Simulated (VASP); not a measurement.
Level of theory: PBE GGA, VASP's PBE PAW potentials (set 64) (plane waves; VASP 6.6.1).

Input for VASP

### POSCAR
```
Ag, (111) planes slid
1
    2.8920670000     0.0000000000     0.0000000000
   -1.4460330000     2.5046030000     0.0000000000
   -0.1807540000    -0.1043580000    21.2522630000
Ag
9
Direct
  0.0000080000   0.0000040000   0.0001000000
  0.6759340000   0.3379670000   0.1112110000
  0.3518600000   0.6759300000   0.2223220000
  0.0277860000   0.0138930000   0.3334330000
  0.7037120000   0.3518560000   0.4445440000
  0.3796380000   0.6898190000   0.5556560000
  0.0555640000   0.0277820000   0.6667670000
  0.7314900000   0.3657450000   0.7778780000
  0.4074160000   0.7037080000   0.8889890000
```

File KPOINTS:
```
Automatic mesh
0
Gamma
14 14 2
0 0 0
```

### INCAR
```
! general
SYSTEM  = Ag, (111) planes slid
PREC    = Normal
ENCUT   = 400
LREAL   = Auto
LASPH   = T
SYMPREC = 1E-4

! electronic loop
EDIFF   = 1E-6
NELM    = 100
NELMIN  = 4
ALGO    = Normal
LMAXMIX = 4

! smearing
ISMEAR  = 1
SIGMA   = 0.1

! functional
GGA     = PE

! output
LWAVE   = F
LCHARG  = F
LORBIT  = 11
LVHAR   = T
```

POTCAR, in this order: Ag (PBE.64 set). Program: vasp_std. Read from the step before: WAVECAR.

**Question.** What will the output report for the number of irreducible k-points (NKPTS), largest plane-wave count, number of space-group operations, FFT grid (NGX, NGY, NGZ)?

**Answer.** 
number of irreducible k-points (NKPTS): 114
largest plane-wave count: 2831
number of space-group operations: 4
FFT grid (NGX, NGY, NGZ): 14 × 14 × 108

The cell is a supercell, built from Ag (fcc).
